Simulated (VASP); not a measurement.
```yaml
crystal:
  lattice:
    - [1.87341, -3.24483, 0.00000]
    - [1.87341, 3.24483, 0.00000]
    - [0.00000, 0.00000, 5.58278]
  atoms:
    - { symbol: Mn, position: [0.00000, 0.00000, 0.50000], spin: 3.2 }
    - { symbol: Mn, position: [0.00000, 0.00000, 0.00000], spin: 3.2 }
    - { symbol: As, position: [0.33333, 0.66667, 0.25000], spin: -0.1 }
    - { symbol: As, position: [0.66667, 0.33333, 0.75000], spin: -0.1 }
```

Method: RPBE GGA, VASP's PBE PAW potentials (set 64) (plane waves; VASP 6.6.1). Run with 520 eV cut-off, 9×9×6 Γ-centred mesh, first-order Methfessel-Paxton smearing of 0.10 eV, potentials Mn_pv As.

**Question.** What does the run give for the cell moment, energy per atom (σ→0), pressure, band gap (on the k-mesh) with the smallest direct gap where there is one?

**Answer.** 
| Property | Result |
|---|---|
| band gap (on the k-mesh) | none (metal, semimetal or under 0.01 eV) |
| cell moment | 6.54 μB |
| energy per atom (σ→0) | -6.674 eV/atom |
| pressure | 1.16 GPa |

**Question.** Give the moment on each site (PAW-sphere projection).

**Answer.** 
```json
[
 {"site": "Mn1", "moment (μB)": "3.31"},
 {"site": "Mn2", "moment (μB)": "3.31"},
 {"site": "As3", "moment (μB)": "-0.12"},
 {"site": "As4", "moment (μB)": "-0.12"}
]
```

Total energies compare only between runs with the same potentials, cut-off and functional.

The compound is MnAs in the NiAs type structure. It was relaxed first.
